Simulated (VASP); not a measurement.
Calculation: PBE GGA, VASP's PBE PAW potentials (set 64) (plane waves; VASP).

Input for VASP

### POSCAR
```
Ti(100) slab
1.0
  4.6506628938   0.0000000000   0.0000000000
  0.0000000000   2.9338911629   0.0000000000
  0.0000000000   0.0000000000  25.0813880087
Ti
8
direct
  0.2500000000   0.5000000000   0.3649290000
  0.7500000000   0.0000000000   0.3311610000
  0.2500000000   0.0000000000   0.4662320000
  0.7500000000   0.5000000000   0.4324650000
  0.2500000000   0.5000000000   0.5675350000
  0.7500000000   0.0000000000   0.5337680000
  0.2500000000   0.0000000000   0.6688390000
  0.7500000000   0.5000000000   0.6350710000
```

File KPOINTS:
```
K-points
0
gamma
  6 9 1
```

**INCAR**
```
SYSTEM = Ti(100) slab
PREC = Normal
ENCUT = 400
EDIFF = 1E-5
NELM = 100
ALGO = Normal
LREAL = .FALSE.
LASPH = .TRUE.
ISMEAR = 1
SIGMA = 0.1
GGA = PE
LMAXMIX = 4
LWAVE = .TRUE.
LCHARG = .FALSE.
NELMIN = 4
LDIPOL = .TRUE.
IDIPOL = 3
DIPOL = 0.5 0.5 0.5
IBRION = 2
ISIF = 2
NSW = 50
EDIFFG = -0.03
```

POTCAR, in this order: Ti_sv (PBE.64 set). Program: vasp_std.

Q: Predict the energy per atom (σ→0), band gap (on the k-mesh).

A: 
- energy per atom (σ→0): -7.394 eV/atom
- band gap (on the k-mesh): none (metal, semimetal or under 0.01 eV)

**OSZICAR**
```
...
DAV:   3    -0.591603928333E+02    0.15953E-02   -0.21148E-02  3289   0.145E+00    0.167E-01
DAV:   4    -0.591599978131E+02    0.39502E-03   -0.39894E-03  3349   0.531E-01    0.106E-01
DAV:   5    -0.591598989933E+02    0.98820E-04   -0.11540E-03  2929   0.278E-01    0.727E-02
DAV:   6    -0.591598800864E+02    0.18907E-04   -0.88134E-04  2845   0.294E-01    0.704E-02
DAV:   7    -0.591598237929E+02    0.56293E-04   -0.55570E-04  2732   0.231E-01    0.252E-02
DAV:   8    -0.591598241287E+02   -0.33572E-06   -0.12929E-04  2850   0.987E-02    0.808E-03
DAV:   9    -0.591598252846E+02   -0.11559E-05   -0.24168E-05  1730   0.459E-02
   6 F= -.59159825E+02 E0= -.59154360E+02  d E =-.379496E-03
```

The cell is a thin slab with vacuum, built from Ti (hcp): (100) face.
